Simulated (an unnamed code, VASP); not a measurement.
# ZrN: VASP beside the unnamed code

Wanted: the spread between two codes on one cell, functional and k mesh. The cell is generated by rule, not measured, and may not be a known phase. The cell is taken from a series of runs on this material, whose earlier steps may have relaxed, scaled, displaced or heated it; both programs get it as it stands.

Calculated with the unnamed code; plane waves, with VASP 6.6.1 beside it; LDA.

### 1. The starting structure

It takes space group Fm-3m (No. 225, cubic). Conventional cell: a = 4.525 Å, b = 4.525 Å, c = 4.525 Å, α = 90.00°, β = 90.00°, γ = 90.00°. N has 6 Zr at 2.26 Å nearest. Zr has 6 N at 2.26 Å nearest. Farther neighbours and most contacts between anions are not listed.

Structure file:

```cif
data_structure
_symmetry_space_group_name_H-M 'Fm-3m'
_symmetry_Int_Tables_number 225
_cell_length_a 4.5252
_cell_length_b 4.5252
_cell_length_c 4.5252
_cell_angle_alpha 90.000
_cell_angle_beta 90.000
_cell_angle_gamma 90.000
_cell_volume 92.67
loop_
_atom_site_label
_atom_site_type_symbol
_atom_site_symmetry_multiplicity
_atom_site_Wyckoff_symbol
_atom_site_fract_x
_atom_site_fract_y
_atom_site_fract_z
_atom_site_occupancy
N1 N 4 b 0.00000 0.00000 0.50000 1
Zr1 Zr 4 a 0.00000 0.00000 0.00000 1
```

### 2. VASP: zone-centre phonons, LDA

Second derivatives magnify differences that forces hide, and they need a tight electronic threshold.

Lines of VASP's logs that name or quote its potential files are left out.

INCAR reads:

```
SYSTEM = ZrN
PREC = Accurate
ENCUT = 600
EDIFF = 1E-08
NELM = 120
ISMEAR = 1
SIGMA = 0.2
LREAL = .FALSE.
ALGO = Normal
GGA = CA
NBANDS = 42
LASPH = .TRUE.
LORBIT = 11
LWAVE = .FALSE.
LCHARG = .FALSE.
ISIF = 2
IBRION = 8
GGA_COMPAT = .FALSE.
KPAR = 2
```

POSCAR reads:

```
ZrN
1.0
    4.5252264870      0.0000000000      0.0000000000
    0.0000000000      4.5252264870      0.0000000000
    0.0000000000      0.0000000000      4.5252264870
N Zr
4 4
Direct
    0.5000000000      0.5000000000      0.5000000000
    0.0000000000      0.0000000000      0.5000000000
    0.0000000000      0.5000000000      0.0000000000
    0.5000000000      0.0000000000      0.0000000000
    0.0000000000      0.0000000000      0.0000000000
    0.5000000000      0.5000000000      0.0000000000
    0.5000000000      0.0000000000      0.5000000000
    0.0000000000      0.5000000000      0.5000000000
```

KPOINTS reads:

```
Automatic mesh
0
Gamma
10 10 10
0 0 0
```

The projector-augmented-wave data sets are N and Zr_sv (LDA family, release 64).

Started as:

```sh
> mpirun -np 2 vasp_std
```

Numbers of over 12 decimals in the logs are rounded to 6 here.

What it wrote:

```text
[banner, memory and clock lines left out]
running    2 mpi-ranks, on    1 nodes
 distrk:  each k-point on    1 cores,    2 groups
 distr:  one band on    1 cores,    1 groups

 POSCAR found type information on POSCAR N Zr
 POSCAR found :  2 types and       8 ions
 LDA part: xc-table for (Slater(with rela. corr.)+CA(PZ))
 , standard interpolation
 POSCAR, INCAR and KPOINTS ok, starting setup
 FFT: planning ... GRIDC
 FFT: planning ... GRID_SOFT
 FFT: planning ... GRID
 WAVECAR not read
 entering main loop
       N       E                     dE             d eps       ncg     rms          rms(c)
DAV:   1     0.727798032381E+03    0.72780E+03   -0.40942E+04  4704   0.187E+03
DAV:   2    -0.380340450940E+02   -0.76583E+03   -0.74468E+03  5486   0.501E+02
DAV:   3    -0.998824523850E+02   -0.61848E+02   -0.61233E+02  7124   0.123E+02
DAV:   4    -0.103279241481E+03   -0.33968E+01   -0.33929E+01  6814   0.243E+01
DAV:   5    -0.103382981589E+03   -0.10374E+00   -0.10371E+00  6682   0.428E+00    0.477E+01
DAV:   6    -0.899872666404E+02    0.13396E+02   -0.82448E+01  5456   0.388E+01    0.213E+01
DAV:   7    -0.897498488149E+02    0.23742E+00   -0.73769E+00  6322   0.106E+01    0.127E+01
DAV:   8    -0.896803288383E+02    0.69520E-01   -0.52140E-01  5838   0.367E+00    0.109E+00
DAV:   9    -0.896698718284E+02    0.10457E-01   -0.15562E-01  5914   0.140E+00    0.643E-01
DAV:  10    -0.896690518873E+02    0.81994E-03   -0.26560E-02  5770   0.884E-01    0.182E-01
DAV:  11    -0.896690155260E+02    0.36361E-04   -0.18597E-03  6324   0.231E-01    0.518E-02
DAV:  12    -0.896689819492E+02    0.33577E-04   -0.13024E-04  6222   0.579E-02    0.118E-02
DAV:  13    -0.896689805781E+02    0.13711E-05   -0.18643E-05  6474   0.194E-02    0.212E-03
DAV:  14    -0.896689804749E+02    0.10321E-06   -0.60971E-07  6376   0.458E-03    0.908E-04
DAV:  15    -0.896689804652E+02    0.96525E-08   -0.45748E-08  5036   0.104E-03
   1 F= -.89668980E+02 E0= -.89666749E+02  d E =-.669568E-02
 Linear response reoptimize wavefunctions to high precision
DAV:   1    -0.896689804651E+02    0.13461E-09   -0.78363E-09  4384   0.438E-04
DAV:   2    -0.896689804652E+02   -0.11096E-09   -0.79024E-10  3648   0.166E-04
DAV:   3    -0.896689804652E+02   -0.45475E-10   -0.23458E-10  3536   0.757E-05
 Linear response DOF=           2
 Linear response progress:
  Degree of freedom:   1/  2
       N       E                     dE             d eps       ncg     rms          rms(c)
RMM:   1    -0.247302922234E+00   -0.24730E+00    0.29094E-02 22239   0.177E+00
RMM:   2    -0.234910391900E+00    0.12393E-01   -0.25240E-02 20719   0.409E-01    0.129E-01
RMM:   3    -0.236236836616E+00   -0.13264E-02   -0.35106E-03 19743   0.181E-01    0.644E-02
RMM:   4    -0.237402013200E+00   -0.11652E-02   -0.11899E-03 20616   0.102E-01    0.220E-02
RMM:   5    -0.237659442778E+00   -0.25743E-03   -0.31005E-04 22155   0.419E-02    0.777E-03
RMM:   6    -0.237713566861E+00   -0.54124E-04   -0.46929E-05 22981   0.163E-02    0.226E-03
RMM:   7    -0.237690030515E+00    0.23536E-04   -0.29386E-05 24164   0.768E-03    0.638E-04
RMM:   8    -0.237690312843E+00   -0.28233E-06   -0.39649E-05 25128   0.379E-03    0.362E-04
RMM:   9    -0.237691654959E+00   -0.13421E-05   -0.93872E-06 25839   0.194E-03    0.200E-04
RMM:  10    -0.237692668631E+00   -0.10137E-05   -0.74808E-06 25232   0.120E-03    0.739E-05
RMM:  11    -0.237692239088E+00    0.42954E-06   -0.19650E-06 25913   0.799E-04    0.386E-05
RMM:  12    -0.237692283975E+00   -0.44886E-07   -0.27976E-06 26382   0.614E-04    0.294E-05
RMM:  13    -0.237692246356E+00    0.37619E-07   -0.11804E-06 25750   0.517E-04    0.215E-05
RMM:  14    -0.237692270375E+00   -0.24019E-07   -0.11404E-06 26063   0.471E-04    0.118E-05
RMM:  15    -0.237692325714E+00   -0.55339E-07   -0.64469E-07 25584   0.444E-04    0.915E-06
RMM:  16    -0.237692347281E+00   -0.21567E-07   -0.56645E-07 26001   0.429E-04    0.589E-06
RMM:  17    -0.237692362692E+00   -0.15411E-07   -0.33211E-07 25525   0.420E-04    0.472E-06
RMM:  18    -0.237692389836E+00   -0.27145E-07   -0.31416E-07 25190   0.415E-04    0.229E-06
RMM:  19    -0.237692378637E+00    0.11200E-07   -0.17457E-07 25458   0.411E-04    0.223E-06
RMM:  20    -0.237692379888E+00   -0.12511E-08   -0.19542E-07 25448   0.409E-04    0.167E-06
RMM:  21    -0.237692380475E+00   -0.58699E-09   -0.13845E-07 25068   0.407E-04    0.233E-06
RMM:  22    -0.237692381460E+00   -0.98544E-09   -0.13589E-07 24815   0.406E-04    0.213E-06
RMM:  23    -0.237692382459E+00   -0.99813E-09   -0.95880E-08 24818   0.405E-04    0.222E-06
 first order change of Fermi-energy   0.13936E-04
 force on displaced ion       1 direction 1 : -12.174   0.000  -0.000
 Linear response progress:
  Degree of freedom:   2/  2
       N       E                     dE             d eps       ncg     rms          rms(c)
RMM:   1    -0.730637613450E+00   -0.73064E+00    0.22329E+00 13207   0.908E+00
RMM:   2    -0.689980820171E+00    0.40657E-01   -0.19872E-01 17364   0.179E+00    0.166E-01
RMM:   3    -0.692505893222E+00   -0.25251E-02   -0.37708E-02 21071   0.549E-01    0.546E-02
RMM:   4    -0.694362695830E+00   -0.18568E-02   -0.80562E-03 23892   0.225E-01    0.412E-02
RMM:   5    -0.694652671206E+00   -0.28998E-03   -0.83296E-04 24368   0.865E-02    0.238E-02
RMM:   6    -0.694543866060E+00    0.10881E-03   -0.20485E-04 24607   0.485E-02    0.385E-03
RMM:   7    -0.694534910788E+00    0.89553E-05   -0.53981E-05 25046   0.217E-02    0.231E-03
RMM:   8    -0.694535395207E+00   -0.48442E-06   -0.19096E-05 25898   0.113E-02    0.155E-03
RMM:   9    -0.694541829560E+00   -0.64344E-05   -0.10349E-05 26349   0.630E-03    0.716E-04
RMM:  10    -0.694545659922E+00   -0.38304E-05   -0.53876E-06 26864   0.415E-03    0.200E-04
RMM:  11    -0.694547003732E+00   -0.13438E-05   -0.40726E-06 26875   0.285E-03    0.991E-05
RMM:  12    -0.694549133886E+00   -0.21302E-05   -0.29523E-06 26339   0.228E-03    0.135E-04
RMM:  13    -0.694548768292E+00    0.36559E-06   -0.27251E-06 25580   0.195E-03    0.127E-04
RMM:  14    -0.694549723940E+00   -0.95565E-06   -0.20656E-06 26582   0.170E-03    0.105E-04
[...]
RMM:  24    -0.694554230978E+00   -0.16761E-06    0.22378E-07 26983   0.109E-03    0.262E-06
RMM:  25    -0.694554258874E+00   -0.27896E-07    0.19998E-07 27076   0.108E-03    0.541E-06
RMM:  26    -0.694554166517E+00    0.92357E-07    0.20005E-07 26983   0.106E-03    0.130E-05
RMM:  27    -0.694554276320E+00   -0.10980E-06    0.30643E-07 27009   0.105E-03    0.118E-05
RMM:  28    -0.694554284254E+00   -0.79336E-08    0.29292E-07 27181   0.104E-03    0.144E-05
RMM:  29    -0.694554323643E+00   -0.39389E-07    0.33690E-07 27325   0.104E-03    0.152E-05
RMM:  30    -0.694554310093E+00    0.13550E-07    0.38061E-07 27104   0.103E-03    0.178E-05
RMM:  31    -0.694554408382E+00   -0.98289E-07    0.35742E-07 27381   0.103E-03    0.164E-05
 first order change of Fermi-energy   0.11670E-04
 force on displaced ion       5 direction 1 : -17.359  -0.000   0.000
 Linear response finished
```

From OUTCAR (step 2):

```text
ion  position               nearest neighbor table
   1  0.500  0.500  0.500-   6 2.26   7 2.26   8 2.26   6 2.26   7 2.26   8 2.26
   2  0.000  0.000  0.500-   5 2.26   7 2.26   8 2.26   5 2.26   8 2.26   7 2.26
   3  0.000  0.500  0.000-   5 2.26   6 2.26   8 2.26   8 2.26   5 2.26   6 2.26
   4  0.500  0.000  0.000-   5 2.26   6 2.26   7 2.26   7 2.26   6 2.26   5 2.26
   5  0.000  0.000  0.000-   2 2.26   3 2.26   4 2.26   2 2.26   3 2.26   4 2.26   6 3.20   7 3.20
                             8 3.20   7 3.20   6 3.20   8 3.20   8 3.20   8 3.20   6 3.20   7 3.20
   6  0.500  0.500  0.000-   1 2.26   3 2.26   4 2.26   1 2.26   4 2.26   3 2.26   5 3.20   7 3.20
                             8 3.20   7 3.20   5 3.20   7 3.20   7 3.20   8 3.20   5 3.20   8 3.20
   7  0.500  0.000  0.500-   1 2.26   2 2.26   4 2.26   4 2.26   1 2.26   2 2.26   5 3.20   5 3.20
                             6 3.20   6 3.20   6 3.20   8 3.20   6 3.20   8 3.20   5 3.20   8 3.20
   8  0.000  0.500  0.500-   1 2.26   2 2.26   3 2.26   3 2.26   2 2.26   1 2.26   5 3.20   5 3.20
                             6 3.20   6 3.20   5 3.20   7 3.20   5 3.20   7 3.20   6 3.20   7 3.20

  LATTYP: Found a simple cubic cell.
 ALAT       =     4.5252264870

 Subroutine GETGRP returns: Found 48 space group operations
 (whereof 48 operations were pure point group operations)

The static configuration has the point symmetry O_h .

 Found     56 irreducible k-points:

   k-points           NKPTS =     56   k-points in BZ     NKDIM =     56   number of bands    NBANDS=     42

   dimension x,y,z NGX =    36 NGY =   36 NGZ =   36
   dimension x,y,z NGXF=    72 NGYF=   72 NGZF=   72

   ENCUT  =  600.0 eV  44.10 Ry    6.64 a.u.   9.04  9.04  9.04*2*pi/ulx,y,z

   NELECT =      68.0000    total number of electrons

 k-points in reciprocal lattice and weights: Automatic mesh
   0.00000000  0.00000000  0.00000000       0.001
   0.10000000  0.00000000  0.00000000       0.006
   0.20000000  0.00000000  0.00000000       0.006
   0.30000000  0.00000000  0.00000000       0.006
   0.40000000  0.00000000  0.00000000       0.006
   0.50000000  0.00000000  0.00000000       0.003
   0.10000000  0.10000000  0.00000000       0.012
   0.20000000  0.10000000  0.00000000       0.024
   0.30000000  0.10000000  0.00000000       0.024
[...]
0.50000000  0.50000000  0.40000000       0.006
   0.50000000  0.50000000  0.50000000       0.001

 average (electrostatic) potential at core
       1 -56.9103       2 -56.9103       3 -56.9103       4 -56.9103       5 -71.4909
       6 -71.4909       7 -71.4909       8 -71.4909

 Eigenvectors and eigenvalues of the dynamical matrix
 ----------------------------------------------------

   1 f  =   15.405995 THz    96.798721 2PiTHz  513.888674 cm-1    63.714047 meV
             X         Y         Z           dx          dy          dz
      2.262613  2.262613  2.262613    -0.000000   -0.000000   -0.465519
      0.000000  0.000000  2.262613     0.000000   -0.000000   -0.465519
      0.000000  2.262613  0.000000    -0.000000   -0.000000   -0.465519
      2.262613  0.000000  0.000000    -0.000000    0.000000   -0.465519
      0.000000  0.000000  0.000000    -0.000000    0.000000    0.182462
      2.262613  2.262613  0.000000    -0.000000    0.000000    0.182462
      2.262613  0.000000  2.262613    -0.000000    0.000000    0.182462
      0.000000  2.262613  2.262613    -0.000000    0.000000    0.182462

   2 f  =   15.405995 THz    96.798721 2PiTHz  513.888674 cm-1    63.714047 meV
             X         Y         Z           dx          dy          dz
      2.262613  2.262613  2.262613     0.459702   -0.073359   -0.000000
      0.000000  0.000000  2.262613     0.459702   -0.073359    0.000000
      0.000000  2.262613  0.000000     0.459702   -0.073359   -0.000000
      2.262613  0.000000  0.000000     0.459702   -0.073359    0.000000
      0.000000  0.000000  0.000000    -0.180182    0.028753   -0.000000
      2.262613  2.262613  0.000000    -0.180182    0.028753    0.000000
      2.262613  0.000000  2.262613    -0.180182    0.028753   -0.000000
      0.000000  2.262613  2.262613    -0.180182    0.028753    0.000000

   3 f  =   15.405995 THz    96.798721 2PiTHz  513.888674 cm-1    63.714047 meV
             X         Y         Z           dx          dy          dz
      2.262613  2.262613  2.262613     0.073359    0.459702   -0.000000
      0.000000  0.000000  2.262613     0.073359    0.459702   -0.000000
      0.000000  2.262613  0.000000     0.073359    0.459702    0.000000
      2.262613  0.000000  0.000000     0.073359    0.459702   -0.000000
      0.000000  0.000000  0.000000    -0.028753   -0.180182    0.000000
      2.262613  2.262613  0.000000    -0.028753   -0.180182    0.000000
      2.262613  0.000000  2.262613    -0.028753   -0.180182    0.000000
      0.000000  2.262613  2.262613    -0.028753   -0.180182   -0.000000

   4 f  =   15.091332 THz    94.821635 2PiTHz  503.392647 cm-1    62.412706 meV
             X         Y         Z           dx          dy          dz
      2.262613  2.262613  2.262613    -0.218437    0.311186    0.545146
      0.000000  0.000000  2.262613    -0.086716   -0.161472   -0.545146
      0.000000  2.262613  0.000000     0.086716   -0.311186   -0.000000
      2.262613  0.000000  0.000000     0.218437    0.161472    0.000000
      0.000000  0.000000  0.000000    -0.049765    0.070896    0.124197
      2.262613  2.262613  0.000000    -0.019756   -0.036787   -0.124197
      2.262613  0.000000  2.262613     0.019756   -0.070896    0.000000
      0.000000  2.262613  2.262613     0.049765    0.036787    0.000000

   5 f  =   15.091332 THz    94.821635 2PiTHz  503.392647 cm-1    62.412706 meV
             X         Y         Z           dx          dy          dz
      2.262613  2.262613  2.262613     0.311229    0.489166   -0.064422
      0.000000  0.000000  2.262613     0.348294    0.117144    0.064422
      0.000000  2.262613  0.000000    -0.348294   -0.489166    0.000000
      2.262613  0.000000  0.000000    -0.311229   -0.117144   -0.000000
      0.000000  0.000000  0.000000     0.070906    0.111444   -0.014677
      2.262613  2.262613  0.000000     0.079350    0.026688    0.014677
      2.262613  0.000000  2.262613    -0.079350   -0.111444   -0.000000
      0.000000  2.262613  2.262613    -0.070906   -0.026688    0.000000

   6 f  =   15.091332 THz    94.821635 2PiTHz  503.392647 cm-1    62.412706 meV
             X         Y         Z           dx          dy          dz
      2.262613  2.262613  2.262613    -0.238916    0.368083   -0.394294
      0.000000  0.000000  2.262613    -0.336798   -0.117738    0.394294
      0.000000  2.262613  0.000000     0.336798   -0.368083   -0.000000
      2.262613  0.000000  0.000000     0.238916    0.117738    0.000000
      0.000000  0.000000  0.000000    -0.054431    0.083858   -0.089830
      2.262613  2.262613  0.000000    -0.076731   -0.026824    0.089830
      2.262613  0.000000  2.262613     0.076731   -0.083858   -0.000000
      0.000000  2.262613  2.262613     0.054431    0.026824    0.000000

   7 f  =   15.091332 THz    94.821635 2PiTHz  503.392647 cm-1    62.412706 meV
             X         Y         Z           dx          dy          dz
      2.262613  2.262613  2.262613     0.496255   -0.012520    0.048054
      0.000000  0.000000  2.262613    -0.290014   -0.377472   -0.048054
      0.000000  2.262613  0.000000     0.290014    0.012520   -0.000000
      2.262613  0.000000  0.000000    -0.496255    0.377472    0.000000
      0.000000  0.000000  0.000000     0.113059   -0.002852    0.010948
      2.262613  2.262613  0.000000    -0.066072   -0.085997   -0.010948
      2.262613  0.000000  2.262613     0.066072    0.002852   -0.000000
      0.000000  2.262613  2.262613    -0.113059    0.085997   -0.000000

   8 f  =   15.091332 THz    94.821635 2PiTHz  503.392647 cm-1    62.412706 meV
             X         Y         Z           dx          dy          dz
      2.262613  2.262613  2.262613     0.165530    0.059723    0.127348
      0.000000  0.000000  2.262613    -0.385952    0.528380   -0.127348
      0.000000  2.262613  0.000000     0.385952   -0.059723    0.000000
      2.262613  0.000000  0.000000    -0.165530   -0.528380   -0.000000
      0.000000  0.000000  0.000000     0.037712    0.013606    0.029013
      2.262613  2.262613  0.000000    -0.087929    0.120378   -0.029013
      2.262613  0.000000  2.262613     0.087929   -0.013606    0.000000
      0.000000  2.262613  2.262613    -0.037712   -0.120378    0.000000

   9 f  =   15.091332 THz    94.821635 2PiTHz  503.392647 cm-1    62.412706 meV
             X         Y         Z           dx          dy          dz
      2.262613  2.262613  2.262613     0.000000    0.000000   -0.000000
      0.000000  0.000000  2.262613    -0.000000    0.000000   -0.000000
      0.000000  2.262613  0.000000     0.000000    0.000000   -0.689441
      2.262613  0.000000  0.000000     0.000000   -0.000000    0.689441
      0.000000  0.000000  0.000000     0.000000   -0.000000    0.000000
      2.262613  2.262613  0.000000     0.000000   -0.000000    0.000000
      2.262613  0.000000  2.262613    -0.000000   -0.000000   -0.157071
      0.000000  2.262613  2.262613     0.000000   -0.000000    0.157071

  10 f  =   14.558718 THz    91.475122 2PiTHz  485.626556 cm-1    60.209992 meV
             X         Y         Z           dx          dy          dz
      2.262613  2.262613  2.262613    -0.435434    0.230807    0.000000
      0.000000  0.000000  2.262613     0.435434   -0.230807   -0.000000
      0.000000  2.262613  0.000000     0.435434    0.230807   -0.000000
      2.262613  0.000000  0.000000    -0.435434   -0.230807   -0.000000
      0.000000  0.000000  0.000000     0.074585   -0.039535    0.000000
      2.262613  2.262613  0.000000    -0.074585    0.039535   -0.000000
      2.262613  0.000000  2.262613    -0.074585   -0.039535    0.000000
      0.000000  2.262613  2.262613     0.074585    0.039535   -0.000000

  11 f  =   14.558718 THz    91.475122 2PiTHz  485.626556 cm-1    60.209992 meV
             X         Y         Z           dx          dy          dz
      2.262613  2.262613  2.262613    -0.000000    0.000000   -0.492823
      0.000000  0.000000  2.262613    -0.000000   -0.000000   -0.492823
      0.000000  2.262613  0.000000    -0.000000    0.000000    0.492823
      2.262613  0.000000  0.000000     0.000000   -0.000000    0.492823
    [... 145 further lines ...]
      2.262613  0.000000  2.262613    -0.241362    0.397019    0.028768
      0.000000  2.262613  2.262613    -0.241362    0.397019    0.028768

 ELASTIC MODULI CONTR FROM IONIC RELAXATION (kBar)
 Direction    XX          YY          ZZ          XY          YZ          ZX
 --------------------------------------------------------------------------------
 XX          -0.0000      0.0000      0.0000     -0.0000      0.0000      0.0000
 YY           0.0000     -0.0000      0.0000     -0.0000     -0.0000      0.0000
 ZZ           0.0000      0.0000     -0.0000      0.0000      0.0000     -0.0000
 XY          -0.0000     -0.0000      0.0000     -0.0000     -0.0000      0.0000
 YZ           0.0000     -0.0000      0.0000     -0.0000     -0.0000      0.0000
 ZX           0.0000      0.0000     -0.0000      0.0000      0.0000     -0.0000
 --------------------------------------------------------------------------------
```

(Part 1 of 2 ends here.)

[Lines on the potential files, build, host, timing and source positions are cut from VASP's logs without a mark.]

[Logs are printed without paths, hosts, clocks, repeated set-up lines and the standing remarks that a program may print on its own settings, such as how far it seeks lower states.]

[Hosts, paths, dates, database ids (printed as entryN), source tags and the programs' standing remarks are cut or masked in the printed files.]

[VASP runs that did not converge can be left out without a line of their own.]
